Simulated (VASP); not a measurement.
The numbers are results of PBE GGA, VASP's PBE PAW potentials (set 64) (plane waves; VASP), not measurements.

VASP ran on this input.

POSCAR:
```
Al37N36
1
    4.6932676572    -8.1289780182     0.0000000000
    4.6932676572     8.1289780182     0.0000000000
    0.0000000000     0.0000000000    10.0192026154
Al N
37 36
Direct
  0.2222220000   0.1111110000   0.2500000000
  0.1111110000   0.2222220000   0.0000000000
  0.2252830000   0.1152670000   0.7479530000
  0.1074920000   0.2211480000   0.4992230000
  0.2222220000   0.4444440000   0.2500000000
  0.1111110000   0.5555560000   0.0000000000
  0.2261980000   0.4435630000   0.7485270000
  0.1111110000   0.5555560000   0.5000000000
  0.2222220000   0.7777780000   0.2500000000
  0.1111110000   0.8888890000   0.0000000000
  0.2222220000   0.7777780000   0.7500000000
  0.1111110000   0.8888890000   0.5000000000
  0.5555560000   0.1111110000   0.2500000000
  0.4444440000   0.2222220000   0.0000000000
  0.5555560000   0.1111110000   0.7500000000
  0.4461870000   0.2184350000   0.4975870000
  0.5555560000   0.4444440000   0.2500000000
  0.4444440000   0.5555560000   0.0000000000
  0.5496770000   0.4399160000   0.7536330000
  0.4395930000   0.5552440000   0.4992620000
  0.5555560000   0.7777780000   0.2500000000
  0.4444440000   0.8888890000   0.0000000000
  0.5555560000   0.7777780000   0.7500000000
  0.4444440000   0.8888890000   0.5000000000
  0.8888890000   0.1111110000   0.2500000000
  0.7777780000   0.2222220000   0.0000000000
  0.8888890000   0.1111110000   0.7500000000
  0.7777780000   0.2222220000   0.5000000000
  0.8888890000   0.4444440000   0.2500000000
  0.7777780000   0.5555560000   0.0000000000
  0.8888890000   0.4444440000   0.7500000000
  0.7777780000   0.5555560000   0.5000000000
  0.8888890000   0.7777780000   0.2500000000
  0.7777780000   0.8888890000   0.0000000000
  0.8888890000   0.7777780000   0.7500000000
  0.7777780000   0.8888890000   0.5000000000
  0.3351400000   0.3361230000   0.5992280000
  0.2201050000   0.1095020000   0.4383920000
  0.1111110000   0.2222220000   0.1910000000
  0.2222220000   0.1111110000   0.9410000000
  0.1104240000   0.2159590000   0.6889160000
  0.2230740000   0.4445940000   0.4363420000
  0.1111110000   0.5555560000   0.1910000000
  0.2222220000   0.4444440000   0.9410000000
  0.1111110000   0.5555560000   0.6910000000
  0.2222220000   0.7777780000   0.4410000000
  0.1111110000   0.8888890000   0.1910000000
  0.2222220000   0.7777780000   0.9410000000
  0.1111110000   0.8888890000   0.6910000000
  0.5555560000   0.1111110000   0.4410000000
  0.4444440000   0.2222220000   0.1910000000
  0.5555560000   0.1111110000   0.9410000000
  0.4437260000   0.2165580000   0.6917330000
  0.5518680000   0.4441120000   0.4381250000
  0.4444440000   0.5555560000   0.1910000000
  0.5555560000   0.4444440000   0.9410000000
  0.4471160000   0.5579420000   0.6930150000
  0.5555560000   0.7777780000   0.4410000000
  0.4444440000   0.8888890000   0.1910000000
  0.5555560000   0.7777780000   0.9410000000
  0.4444440000   0.8888890000   0.6910000000
  0.8888890000   0.1111110000   0.4410000000
  0.7777780000   0.2222220000   0.1910000000
  0.8888890000   0.1111110000   0.9410000000
  0.7777780000   0.2222220000   0.6910000000
  0.8888890000   0.4444440000   0.4410000000
  0.7777780000   0.5555560000   0.1910000000
  0.8888890000   0.4444440000   0.9410000000
  0.7777780000   0.5555560000   0.6910000000
  0.8888890000   0.7777780000   0.4410000000
  0.7777780000   0.8888890000   0.1910000000
  0.8888890000   0.7777780000   0.9410000000
  0.7777780000   0.8888890000   0.6910000000
```

### INCAR
```
LCHARG = .FALSE.
LASPH = .TRUE.
EDIFFG = -0.03   ! ionic stop
LREAL = Auto   ! projection in real space or not
ISIF = 2   ! forces and stress, cell fixed
SIGMA = 0.05
ENCUT = 400   ! plane-wave cut-off (eV)
NELECT = 294.0
PREC = Normal
SYSTEM = Al37N36
NSW = 60
IBRION = 2   ! conjugate gradients
LWAVE = .FALSE.
NELM = 100   ! most electronic steps
GGA = PE
ISYM = 0
NELMIN = 4
ISMEAR = 0   ! Gaussian
EDIFF = 1E-5   ! SCF stop (eV)
ALGO = Fast
```

File KPOINTS:
```
Automatic mesh
0
Gamma
1 1 1
0 0 0
```

POTCAR, in this order: Al N (PBE.64 set). Program: vasp_gam.

Output

**OSZICAR**
```
...
RMM:   8    -0.495102580664E+03   -0.34537E-05   -0.34084E-05   255   0.120E-02
   8 F= -.49510258E+03 E0= -.49510258E+03  d E =-.233245E+00
       N       E                     dE             d eps       ncg     rms          rms(c)
DAV:   1    -0.495107992703E+03   -0.54155E-02   -0.19052E+00   424   0.342E+00    0.217E-01
RMM:   2    -0.495109511115E+03   -0.15184E-02   -0.29432E-02   368   0.380E-01    0.118E-01
RMM:   3    -0.495109380639E+03    0.13048E-03   -0.39207E-03   371   0.136E-01    0.709E-02
RMM:   4    -0.495109324983E+03    0.55656E-04   -0.11090E-03   372   0.659E-02    0.268E-02
RMM:   5    -0.495109338511E+03   -0.13528E-04   -0.17060E-04   381   0.266E-02    0.192E-02
RMM:   6    -0.495109340499E+03   -0.19877E-05   -0.26792E-05   240   0.113E-02
   9 F= -.49510934E+03 E0= -.49510934E+03  d E =-.240005E+00
       N       E                     dE             d eps       ncg     rms          rms(c)
DAV:   1    -0.495176043363E+03   -0.66705E-01   -0.10285E+01   368   0.809E+00    0.568E-01
RMM:   2    -0.495188298680E+03   -0.12255E-01   -0.18179E-01   368   0.969E-01    0.302E-01
RMM:   3    -0.495187950144E+03    0.34854E-03   -0.23726E-02   372   0.337E-01    0.186E-01
RMM:   4    -0.495187435266E+03    0.51488E-03   -0.67494E-03   371   0.170E-01    0.630E-02
RMM:   5    -0.495187512474E+03   -0.77208E-04   -0.11600E-03   391   0.683E-02    0.429E-02
RMM:   6    -0.495187530076E+03   -0.17602E-04   -0.21981E-04   383   0.306E-02    0.197E-02
RMM:   7    -0.495187532198E+03   -0.21213E-05   -0.48874E-05   283   0.146E-02
  10 F= -.49518753E+03 E0= -.49518753E+03  d E =-.781917E-01
       N       E                     dE             d eps       ncg     rms          rms(c)
DAV:   1    -0.495197344415E+03   -0.98143E-02   -0.40176E+00   384   0.508E+00    0.354E-01
RMM:   2    -0.495202152382E+03   -0.48080E-02   -0.71380E-02   368   0.608E-01    0.188E-01
RMM:   3    -0.495202045683E+03    0.10670E-03   -0.95539E-03   372   0.212E-01    0.116E-01
RMM:   4    -0.495201843980E+03    0.20170E-03   -0.26955E-03   372   0.107E-01    0.397E-02
RMM:   5    -0.495201872542E+03   -0.28562E-04   -0.43938E-04   390   0.431E-02    0.275E-02
RMM:   6    -0.495201880160E+03   -0.76178E-05   -0.94358E-05   352   0.198E-02
  11 F= -.49520188E+03 E0= -.49520188E+03  d E =-.925397E-01
       N       E                     dE             d eps       ncg     rms          rms(c)
DAV:   1    -0.495233521111E+03   -0.31649E-01   -0.15702E+01   368   0.100E+01    0.696E-01
RMM:   2    -0.495249512367E+03   -0.15991E-01   -0.25885E-01   368   0.114E+00    0.340E-01
RMM:   3    -0.495249651176E+03   -0.13881E-03   -0.37823E-02   371   0.400E-01    0.207E-01
RMM:   4    -0.495249159661E+03    0.49152E-03   -0.86908E-03   372   0.185E-01    0.743E-02
RMM:   5    -0.495249262529E+03   -0.10287E-03   -0.14967E-03   397   0.761E-02    0.483E-02
RMM:   6    -0.495249281339E+03   -0.18811E-04   -0.28661E-04   380   0.336E-02    0.191E-02
RMM:   7    -0.495249286482E+03   -0.51423E-05   -0.69812E-05   288   0.155E-02
  12 F= -.49524929E+03 E0= -.49524929E+03  d E =-.474063E-01
       N       E                     dE             d eps       ncg     rms          rms(c)
DAV:   1    -0.495249733424E+03   -0.45208E-03   -0.31210E-01   432   0.141E+00    0.976E-02
RMM:   2    -0.495250068489E+03   -0.33507E-03   -0.53506E-03   369   0.161E-01    0.475E-02
RMM:   3    -0.495250073201E+03   -0.47118E-05   -0.78332E-04   373   0.569E-02    0.293E-02
RMM:   4    -0.495250061383E+03    0.11818E-04   -0.16258E-04   370   0.264E-02    0.112E-02
RMM:   5    -0.495250063312E+03   -0.19287E-05   -0.29479E-05   242   0.110E-02
  13 F= -.49525006E+03 E0= -.49525006E+03  d E =-.481832E-01
       N       E                     dE             d eps       ncg     rms          rms(c)
DAV:   1    -0.495259121606E+03   -0.90602E-02   -0.41993E+00   384   0.527E+00    0.349E-01
RMM:   2    -0.495263993759E+03   -0.48722E-02   -0.68968E-02   368   0.600E-01    0.182E-01
RMM:   3    -0.495264079328E+03   -0.85569E-04   -0.92122E-03   372   0.210E-01    0.116E-01
RMM:   4    -0.495263890102E+03    0.18923E-03   -0.23632E-03   372   0.103E-01    0.395E-02
RMM:   5    -0.495263912936E+03   -0.22834E-04   -0.38337E-04   398   0.409E-02    0.265E-02
RMM:   6    -0.495263919107E+03   -0.61707E-05   -0.83889E-05   343   0.190E-02
  14 F= -.49526392E+03 E0= -.49526392E+03  d E =-.138558E-01
       N       E                     dE             d eps       ncg     rms          rms(c)
DAV:   1    -0.495263926624E+03   -0.13688E-04   -0.19003E-03   424   0.111E-01    0.109E-02
RMM:   2    -0.495263928896E+03   -0.22715E-05   -0.34867E-05   259   0.136E-02    0.711E-03
RMM:   3    -0.495263928942E+03   -0.46146E-07   -0.53243E-06   220   0.550E-03    0.446E-03
RMM:   4    -0.495263928944E+03   -0.18645E-08   -0.12069E-06   191   0.249E-03
  15 F= -.49526393E+03 E0= -.49526393E+03  d E =-.138656E-01
       N       E                     dE             d eps       ncg     rms          rms(c)
DAV:   1    -0.495267046489E+03   -0.31175E-02   -0.20822E+00   368   0.367E+00    0.229E-01
RMM:   2    -0.495269147824E+03   -0.21013E-02   -0.32248E-02   368   0.400E-01    0.120E-01
RMM:   3    -0.495269115855E+03    0.31970E-04   -0.42578E-03   372   0.140E-01    0.756E-02
RMM:   4    -0.495269019589E+03    0.96266E-04   -0.11223E-03   372   0.687E-02    0.253E-02
RMM:   5    -0.495269033840E+03   -0.14251E-04   -0.19346E-04   397   0.277E-02    0.177E-02
RMM:   6    -0.495269035861E+03   -0.20210E-05   -0.28432E-05   247   0.114E-02
  16 F= -.49526904E+03 E0= -.49526904E+03  d E =-.510692E-02
       N       E                     dE             d eps       ncg     rms          rms(c)
DAV:   1    -0.495269053001E+03   -0.19161E-04   -0.97900E-03   440   0.252E-01    0.162E-02
RMM:   2    -0.495269062823E+03   -0.98222E-05   -0.14721E-04   366   0.272E-02    0.877E-03
RMM:   3    -0.495269062405E+03    0.41845E-06   -0.15670E-05   228   0.915E-03    0.547E-03
RMM:   4    -0.495269061954E+03    0.45071E-06   -0.45738E-06   217   0.439E-03
  17 F= -.49526906E+03 E0= -.49526906E+03  d E =-.513301E-02
       N       E                     dE             d eps       ncg     rms          rms(c)
DAV:   1    -0.495270121306E+03   -0.10589E-02   -0.45578E-01   368   0.172E+00    0.113E-01
RMM:   2    -0.495270589831E+03   -0.46853E-03   -0.77430E-03   368   0.199E-01    0.612E-02
RMM:   3    -0.495270555803E+03    0.34028E-04   -0.97358E-04   371   0.698E-02    0.360E-02
RMM:   4    -0.495270540263E+03    0.15540E-04   -0.27455E-04   372   0.339E-02    0.128E-02
RMM:   5    -0.495270542774E+03   -0.25118E-05   -0.36367E-05   269   0.133E-02
  18 F= -.49527054E+03 E0= -.49527054E+03  d E =-.148082E-02
       N       E                     dE             d eps       ncg     rms          rms(c)
DAV:   1    -0.495270545855E+03   -0.55921E-05   -0.92253E-04   392   0.774E-02    0.613E-03
RMM:   2    -0.495270546782E+03   -0.92720E-06   -0.15592E-05   230   0.882E-03    0.373E-03
RMM:   3    -0.495270546665E+03    0.11675E-06   -0.13337E-06   199   0.286E-03    0.236E-03
RMM:   4    -0.495270546596E+03    0.69051E-07   -0.29126E-07    95   0.166E-03
  19 F= -.49527055E+03 E0= -.49527055E+03  d E =-.148464E-02
       N       E                     dE             d eps       ncg     rms          rms(c)
DAV:   1    -0.495270964057E+03   -0.41739E-03   -0.12987E-01   368   0.929E-01    0.593E-02
RMM:   2    -0.495271086944E+03   -0.12289E-03   -0.20561E-03   368   0.103E-01    0.306E-02
RMM:   3    -0.495271081374E+03    0.55704E-05   -0.26813E-04   373   0.367E-02    0.180E-02
RMM:   4    -0.495271078304E+03    0.30699E-05   -0.69468E-05   335   0.172E-02
  20 F= -.49527108E+03 E0= -.49527108E+03  d E =-.531708E-03
```

### OUTCAR
```
------------------------ aborting loop because EDIFF is reached ----------------------------------------
  FORCE on cell =-STRESS in cart. coord.  units (eV):
  Direction    XX          YY          ZZ          XY          YZ          ZX
  --------------------------------------------------------------------------------------
  Total       53.9435069     53.8172134     62.1751619      0.5028176      0.1001406      0.0472275
  in kB      113.0512405    112.7865629    130.3025996      1.0537720      0.2098680      0.0989763
  external PRESSURE =     118.7134677 kB  Pullay stress =       0.0000000 kB
  volume of cell :      764.49
      direct lattice vectors                 reciprocal lattice vectors
     4.693267657 -8.128978018  0.000000000     0.106535582 -0.061508347  0.000000000
     4.693267657  8.128978018  0.000000000     0.106535582  0.061508347  0.000000000
     0.000000000  0.000000000 10.019202615     0.000000000  0.000000000  0.099808342
  FREE ENERGIE OF THE ION-ELECTRON SYSTEM (eV)
  ---------------------------------------------------
  free  energy   TOTEN  =      -495.2710783038 eV

  energy  without entropy=     -495.2710783038  energy(sigma->0) =     -495.27107830

 reached required accuracy - stopping structural energy minimisation
```
(Selected blocks of OUTCAR.)

CONTCAR:
```
Al37N36
   1.00000000000000
     4.6932676571999998   -8.1289780181999998    0.0000000000000000
     4.6932676571999998    8.1289780181999998    0.0000000000000000
     0.0000000000000000    0.0000000000000000   10.0192026153999993
  Al              N
    37    36
Direct
     0.2192738945168204    0.1054458864793822    0.2414582119206480
     0.1097749743482039    0.2214877825888192    0.0027689042990052
     0.2175763139376100    0.1020204753959107    0.7729980840284928
     0.1194935276232416    0.2263926273652508    0.4834868164059151
     0.2192773587660492    0.4471479690796810    0.2414757082336165
     0.1067229580216259    0.5597730550267838    0.0032165622117793
     0.2195413843349189    0.4483973038888723    0.7729220877555611
     0.1100566501374665    0.5562300167021202    0.5010646390453218
     0.2218246018352022    0.7775384846661265    0.2525251405995301
     0.1065389708749195    0.8797311679244122    0.0034831685625216
     0.2229539144732388    0.7775583505797284    0.7482416501650361
     0.1101302731936660    0.8871067962679986    0.5011789451719669
     0.5566483791379698    0.1098181529489579    0.2477212083641916
     0.4448040093595538    0.2216739517028896    0.0027477029028736
     0.5578622287554819    0.1083455439549905    0.7463586954176324
     0.4405043748527475    0.2254188627423342    0.4824648728321722
     0.5608791612780033    0.4471281286233698    0.2414317161380846
     0.4449953205224061    0.5568619449383454    0.0030941077590564
     0.5628369681773718    0.4491568142193235    0.7739343472694464
     0.4399233859805534    0.5471361552322107    0.4834908837787199
     0.5565343571556683    0.7799179189178765    0.2482026526770885
     0.4451320413981337    0.8892794573110432    0.9976975074013796
     0.5584699935860857    0.7835596287597055    0.7467521113342762
     0.4466434187997064    0.8897581088693196    0.4971775938676117
     0.8867841551584058    0.1100554463677366    0.2482099359688061
     0.7772843926719012    0.2214033736416835    0.9976947768766887
     0.8837233482467336    0.1083068707017618    0.7466508010942229
     0.7766940390200028    0.2197943888966776    0.4970068824692004
     0.8889933036427331    0.4447421240059578    0.2525035704520696
     0.7868212637832818    0.5600228916799612    0.0036651430962169
     0.8882976591717014    0.4432278289037768    0.7484127195519189
     0.7790210903203514    0.5560646377550520    0.5011311376469196
     0.8889004905489885    0.7775891358364647    0.2527340686810045
     0.7773632467728468    0.8892104149577841    0.9979617437395351
     0.8879697228691097    0.7776024096492882    0.7483966437281254
     0.7765121536467053    0.8899322258773456    0.4972615727333169
     0.3340666140259206    0.3325101731761453    0.6471030376571809
     0.2142482619332928    0.0952486047780723    0.4261364327470999
     0.1092275162795966    0.2212499675472190    0.1911942568634320
     0.2180870871314998    0.1031261239599158    0.9582826282909622
     0.0960274911741303    0.2125822892478701    0.6820038870407085
     0.2139459900736566    0.4522137557910843    0.4260269400409001
     0.1075399537554511    0.5590064966958123    0.1902874055952783
     0.2184707849786225    0.4481053686023611    0.9582667319042284
     0.1116232125918629    0.5541949014577535    0.6945273812892078
     0.2227587688378315    0.7780339032920963    0.4429098176188923
     0.1074235622344370    0.8817521368024483    0.1905141142769174
     0.2231046836672591    0.7780675869514747    0.9390930714985286
     0.1110830468182765    0.8889091131034532    0.6946074649617215
     0.5562268553454586    0.1102986458843991    0.4357203616688540
     0.4451911805638555    0.2211098076094275    0.1912823769724293
     0.5550092276555116    0.1116264136365061    0.9384069609723288
     0.4500624038837674    0.2118822128267370    0.6803316094691813
     0.5709251645130764    0.4518638641947491    0.4261266625778236
     0.4451893168821800    0.5574051810030820    0.1914510445386729
     0.5634190039744572    0.4485553482316679    0.9591446240892058
     0.4527483433877368    0.5722292466903202    0.6811393167998808
     0.5558929747184290    0.7784418810252510    0.4361265626978449
     0.4427280891044806    0.8879543546484244    0.1881631729517952
     0.5551924912765993    0.7770754051593141    0.9387438428436824
     0.4446326714839089    0.8888903618123573    0.6884633661621122
     0.8883520499051103    0.1107622458545644    0.4363460110687384
     0.7786004370474430    0.2237575046982524    0.1881958684956813
     0.8895215125730805    0.1114136233440724    0.9386596008660391
     0.7775354485040444    0.2216283294706765    0.6883763442823883
     0.8883177680042808    0.4436260299031839    0.4428602059326032
     0.7847149343926789    0.5590879197672445    0.1906687105908833
     0.8884111662338958    0.4434688064286386    0.9392250449323446
     0.7759843932800849    0.5542840271227393    0.6946897000553255
     0.8883547630090786    0.7779318211635204    0.4430637603802356
     0.7784918025577809    0.8881340062601470    0.1884599371173115
     0.8883247056774425    0.7781221428031799    0.9392572911405763
     0.7776879956043659    0.8889790665968824    0.6885581394291381
```

At this cut-off the stress carries a Pulay error, which pulls relaxed volumes low. The cell is charged, with a uniform compensating background, so the total energy and the large pressure contain uncorrected terms from the charge and aren't those of a real crystal. The supercell is sampled at Γ alone, which is coarse: total energies, pressure and levels can be off, energies of defects by several tenths of an eV.

The cell is a supercell with a defect, built from AlN (wurtzite): Al_i, charge -3. An aluminium interstitial is a donor and normally positive, so this is an unlikely charge state: the added electrons fill levels high in the gap or at the conduction-band edge. The run is not spin-polarised, so no state with unpaired spins was tried.
